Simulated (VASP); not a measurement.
Level of theory: PBE GGA, VASP's PBE PAW potentials (set 64) (plane waves; VASP).

Input for VASP

### INCAR
```
SYSTEM = Zn8SSe7
PREC = Accurate
ENCUT = 400
EDIFF = 1E-6
NELM = 100
ALGO = Normal
LREAL = Auto
LASPH = .TRUE.
ISMEAR = 0
SIGMA = 0.05
GGA = PE
LMAXMIX = 4
LWAVE = .FALSE.
LCHARG = .FALSE.
IBRION = 2
ISIF = 3
NSW = 60
EDIFFG = -0.02
```

POSCAR:
```
Zn8SSe7
1
    0.0000000000     5.6990784528     5.6990784528
    5.6990784528    -0.0000000000     5.6990784528
    5.6990784528     5.6990784528     0.0000000000
Zn S Se
8 1 7
Direct
  0.0035851889   0.0035851889   0.0035851889
  0.0035851889   0.0035851889   0.4892444332
  0.0035851889   0.4892444332   0.0035851889
  0.0002064210   0.4999311930   0.4999311930
  0.4892444332   0.0035851889   0.0035851889
  0.4999311930   0.0002064210   0.4999311930
  0.4999311930   0.4999311930   0.0002064210
  0.4999311930   0.4999311930   0.4999311930
  0.1250000000   0.1250000000   0.1250000000
  0.1249026609   0.1249026609   0.6250973391
  0.1249026609   0.6250973391   0.1249026609
  0.1249026609   0.6250973391   0.6250973391
  0.6250973391   0.1249026609   0.1249026609
  0.6250973391   0.1249026609   0.6250973391
  0.6250973391   0.6250973391   0.1249026609
  0.6250000000   0.6250000000   0.6250000000
```

### KPOINTS
```
Automatic mesh
0
Gamma
3 3 3
0 0 0
```

POTCAR, in this order: Zn S Se (PBE.64 set). Program: vasp_std.

The run wrote:

### OSZICAR
```
       N       E                     dE             d eps       ncg     rms          rms(c)
DAV:   1     0.110094622718E+04    0.11009E+04   -0.54836E+04   688   0.159E+03
DAV:   2     0.118493723891E+03   -0.98245E+03   -0.94288E+03   688   0.400E+02
DAV:   3    -0.419282853079E+02   -0.16042E+03   -0.15618E+03   776   0.152E+02
DAV:   4    -0.512671410391E+02   -0.93389E+01   -0.92671E+01   770   0.356E+01
DAV:   5    -0.514356833907E+02   -0.16854E+00   -0.16785E+00   770   0.460E+00    0.140E+01
DAV:   6    -0.489475365442E+02    0.24881E+01   -0.57790E+00  1032   0.354E+01    0.106E+01
DAV:   7    -0.489844494082E+02   -0.36913E-01   -0.52529E+00   776   0.684E+00    0.413E+00
DAV:   8    -0.489545224847E+02    0.29927E-01   -0.30351E-01   864   0.569E+00    0.160E+00
DAV:   9    -0.489594953763E+02   -0.49729E-02   -0.75864E-02   864   0.353E+00    0.446E-01
DAV:  10    -0.489589140282E+02    0.58135E-03   -0.60463E-03   840   0.157E+00    0.285E-01
DAV:  11    -0.489594109330E+02   -0.49690E-03   -0.40273E-03   888   0.543E-01    0.129E-01
DAV:  12    -0.489598023830E+02   -0.39145E-03   -0.15121E-03   778   0.420E-01    0.697E-02
DAV:  13    -0.489598848862E+02   -0.82503E-04   -0.51071E-04   824   0.565E-01    0.511E-02
DAV:  14    -0.489598734744E+02    0.11412E-04   -0.12034E-04   794   0.216E-01    0.208E-02
DAV:  15    -0.489598779960E+02   -0.45216E-05   -0.61325E-05   864   0.798E-02    0.676E-03
DAV:  16    -0.489598807924E+02   -0.27964E-05   -0.29138E-05   754   0.313E-02    0.668E-03
DAV:  17    -0.489598812377E+02   -0.44524E-06   -0.16838E-06   448   0.295E-02
   1 F= -.48959881E+02 E0= -.48959881E+02  d E =-.489599E+02
       N       E                     dE             d eps       ncg     rms          rms(c)
DAV:   1    -0.489685364233E+02   -0.86556E-02   -0.18791E-01   858   0.321E+00    0.679E-01
DAV:   2    -0.489616298648E+02    0.69066E-02   -0.40786E-02   874   0.206E+00    0.243E-01
DAV:   3    -0.489609023436E+02    0.72752E-03   -0.18995E-03   800   0.236E-01    0.127E-01
DAV:   4    -0.489606638418E+02    0.23850E-03   -0.32930E-04   812   0.167E-01    0.449E-02
DAV:   5    -0.489606468467E+02    0.16995E-04   -0.46298E-05   904   0.128E-01    0.198E-02
DAV:   6    -0.489606464487E+02    0.39808E-06   -0.33234E-05   796   0.390E-02    0.394E-03
DAV:   7    -0.489606463944E+02    0.54248E-07   -0.81010E-06   700   0.232E-02
   2 F= -.48960646E+02 E0= -.48960646E+02  d E =-.765157E-03
       N       E                     dE             d eps       ncg     rms          rms(c)
DAV:   1    -0.489615045439E+02   -0.85810E-03   -0.20973E-02   858   0.108E+00    0.227E-01
DAV:   2    -0.489607329770E+02    0.77157E-03   -0.45256E-03   868   0.684E-01    0.816E-02
DAV:   3    -0.489606536249E+02    0.79352E-04   -0.21197E-04   784   0.777E-02    0.431E-02
DAV:   4    -0.489606291324E+02    0.24492E-04   -0.36397E-05   812   0.569E-02    0.149E-02
DAV:   5    -0.489606274993E+02    0.16331E-05   -0.47812E-06   660   0.431E-02    0.639E-03
DAV:   6    -0.489606275755E+02   -0.76181E-07   -0.49651E-06   646   0.123E-02
   3 F= -.48960628E+02 E0= -.48960628E+02  d E =-.746338E-03
       N       E                     dE             d eps       ncg     rms          rms(c)
DAV:   1    -0.489609656033E+02   -0.33810E-03   -0.72694E-03   852   0.631E-01    0.133E-01
DAV:   2    -0.489607000706E+02    0.26553E-03   -0.15763E-03   862   0.402E-01    0.485E-02
DAV:   3    -0.489606680886E+02    0.31982E-04   -0.72039E-05   800   0.484E-02    0.256E-02
DAV:   4    -0.489606556879E+02    0.12401E-04   -0.13045E-05   812   0.344E-02    0.865E-03
DAV:   5    -0.489606546990E+02    0.98893E-06   -0.14736E-06   392   0.246E-02
   4 F= -.48960655E+02 E0= -.48960655E+02  d E =-.773461E-03
       N       E                     dE             d eps       ncg     rms          rms(c)
DAV:   1    -0.489615861085E+02   -0.93042E-03   -0.52373E-02   814   0.119E+00    0.213E-01
DAV:   2    -0.489610580177E+02    0.52809E-03   -0.50136E-03   858   0.629E-01    0.775E-02
DAV:   3    -0.489609881865E+02    0.69831E-04   -0.21474E-04   768   0.647E-02    0.422E-02
DAV:   4    -0.489609589652E+02    0.29221E-04   -0.35917E-05   714   0.379E-02    0.129E-02
DAV:   5    -0.489609567879E+02    0.21773E-05   -0.54575E-06   752   0.468E-02    0.564E-03
DAV:   6    -0.489609565971E+02    0.19081E-06   -0.23745E-06   436   0.107E-02
   5 F= -.48960957E+02 E0= -.48960957E+02  d E =-.301898E-03
```

OUTCAR:
```
------------------------ aborting loop because EDIFF is reached ----------------------------------------
  FORCE on cell =-STRESS in cart. coord.  units (eV):
  Direction    XX          YY          ZZ          XY          YZ          ZX
  --------------------------------------------------------------------------------------
  Total        0.0328058      0.0328058      0.0328058     -0.0000000      0.0000000     -0.0000000
  in kB        0.1422627      0.1422627      0.1422627     -0.0000000      0.0000000     -0.0000000
  external PRESSURE =       0.1422627 kB  Pullay stress =       0.0000000 kB
  volume of cell :      369.46
      direct lattice vectors                 reciprocal lattice vectors
    -0.000000000  5.695258284  5.695258284    -0.087792331  0.087792331  0.087792331
     5.695258284 -0.000000000  5.695258284     0.087792331 -0.087792331  0.087792331
     5.695258284  5.695258284 -0.000000000     0.087792331  0.087792331 -0.087792331
 POSITION                                       TOTAL-FORCE (eV/Angst)
 -----------------------------------------------------------------------------------
      0.04018      0.04018      0.04018         0.001725      0.001725      0.001725
      2.80745      2.80745      0.04018        -0.001725     -0.001725      0.001725
      2.80745      0.04018      2.80745        -0.001725      0.001725     -0.001725
      5.69295      2.84994      2.84994        -0.005747      0.005747      0.005747
      0.04018      2.80745      2.80745         0.001725     -0.001725     -0.001725
      2.84994      5.69295      2.84994         0.005747     -0.005747      0.005747
      2.84994      2.84994      5.69295         0.005747      0.005747     -0.005747
      5.69295      5.69295      5.69295        -0.005747     -0.005747     -0.005747
      1.42381      1.42381      1.42381        -0.000000     -0.000000     -0.000000
      4.27144      4.27144      1.41865        -0.000000     -0.000000     -0.006012
      4.27144      1.41865      4.27144        -0.000000     -0.006012     -0.000000
      7.12424      4.27144      4.27144         0.006012     -0.000000     -0.000000
      1.41865      4.27144      4.27144        -0.006012     -0.000000     -0.000000
      4.27144      7.12424      4.27144        -0.000000      0.006012     -0.000000
      4.27144      4.27144      7.12424        -0.000000     -0.000000      0.006012
      7.11907      7.11907      7.11907        -0.000000     -0.000000     -0.000000
 -----------------------------------------------------------------------------------
    total drift:                               -0.000021     -0.000021     -0.000012
  FREE ENERGIE OF THE ION-ELECTRON SYSTEM (eV)
  ---------------------------------------------------
  free  energy   TOTEN  =       -48.9609565971 eV

  energy  without entropy=      -48.9609565971  energy(sigma->0) =      -48.96095660

 reached required accuracy - stopping structural energy minimisation
```
(Selected blocks of OUTCAR.)

File CONTCAR:
```
Zn8SSe7
   1.00000000000000
    -0.0000000000000000    5.6952582844530850    5.6952582844530850
     5.6952582844530850   -0.0000000000000000    5.6952582844530850
     5.6952582844530850    5.6952582844530850   -0.0000000000000000
  Zn              S               Se
     8     1     7
Direct
     0.0035276906301373    0.0035276906301373    0.0035276906301373
     0.0035276906301373    0.0035276906301373    0.4894169280095791
     0.0035276906301373    0.4894169280095791    0.0035276906301373
     0.0006081602044360    0.4997972799318570    0.4997972799318570
     0.4894169280095791    0.0035276906301373    0.0035276906301373
     0.4997972799318570    0.0006081602044360    0.4997972799318570
     0.4997972799318570    0.4997972799318570    0.0006081602044360
     0.4997972799318570    0.4997972799318570    0.4997972799318570
     0.1250000000000000    0.1250000000000000    0.1250000000000000
     0.1245464831580372    0.1245464831580372    0.6254535168419628
     0.1245464831580372    0.6254535168419628    0.1245464831580372
     0.1245464831580372    0.6254535168419628    0.6254535168419628
     0.6254535168419628    0.1245464831580372    0.1245464831580372
     0.6254535168419628    0.1245464831580372    0.6254535168419628
     0.6254535168419628    0.6254535168419628    0.1245464831580372
     0.6250000000000000    0.6250000000000000    0.6250000000000000
```
